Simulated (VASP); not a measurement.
Here is the system:

```xyz
2
Lattice="0.0000 2.9228 2.9228 2.9228 0.0000 2.9228 2.9228 2.9228 0.0000" Properties=species:S:1:pos:R:3 pbc="T T T"
Pb     0.0000     0.0000     0.0000
S      2.9228     2.9228     2.9228
```

The numbers are results of LDA (Ceperley-Alder, Perdew-Zunger), VASP's LDA PAW potentials (set 64) (plane waves; VASP), not measurements. Numerical set-up: 480 eV cut-off, 10×10×10 Γ-centred mesh, Gaussian smearing of 0.050 eV, potentials Pb_d S.

Unless said otherwise, spin-orbit coupling is left out, though it shifts the bands of the heavy elements here.

Each row applies one change to this cell, which was relaxed at other settings and keeps the small stress of the first row; at a fixed cut-off the stress holds a Pulay part, so it need not integrate to ΔE exactly. Stress is in GPa, positive when the cell is compressed; gaps are those on the k-mesh, and 0.00 means metallic.

| change | ΔE (meV/atom) | σxx | σyy | σzz | largest shear component, with its sign (GPa) | gap (eV) |
|---|---|---|---|---|---|---|
| none | 0.0 | 0.07 | 0.07 | 0.07 | 0.00 | 0.04 |
| isotropic strain of +0.5 % | 0.8 | -0.87 | -0.87 | -0.87 | 0.00 | 0.10 |
| isotropic strain of -0.5 % | 1.4 | 1.05 | 1.05 | 1.05 | 0.00 | 0.02 |
| isotropic strain of +1.0 % | 3.7 | -1.75 | -1.75 | -1.75 | 0.00 | 0.15 |
| isotropic strain of -1.0 % | 5.2 | 2.10 | 2.10 | 2.10 | 0.00 | 0.09 |
| isotropic strain of +1.5 % | 8.7 | -2.57 | -2.57 | -2.57 | 0.00 | 0.21 |
| isotropic strain of -1.5 % | 11.4 | 3.25 | 3.25 | 3.25 | 0.00 | 0.16 |
| isotropic strain of +2.0 % | 15.7 | -3.34 | -3.34 | -3.34 | 0.00 | 0.26 |
| isotropic strain of -2.0 % | 20.2 | 4.49 | 4.49 | 4.49 | 0.00 | 0.23 |
| isotropic strain of +2.5 % | 24.6 | -4.05 | -4.05 | -4.05 | 0.00 | 0.31 |
| isotropic strain of -2.5 % | 31.9 | 5.82 | 5.82 | 5.82 | 0.00 | 0.30 |
| isotropic strain of +3.0 % | 35.3 | -4.71 | -4.71 | -4.71 | 0.00 | 0.36 |
| isotropic strain of -3.0 % | 46.5 | 7.23 | 7.23 | 7.23 | 0.00 | 0.38 |

Failed runs are left out, and for metals the shear rows, which the mesh's noise covers.

The compound is PbS in the rock salt structure.
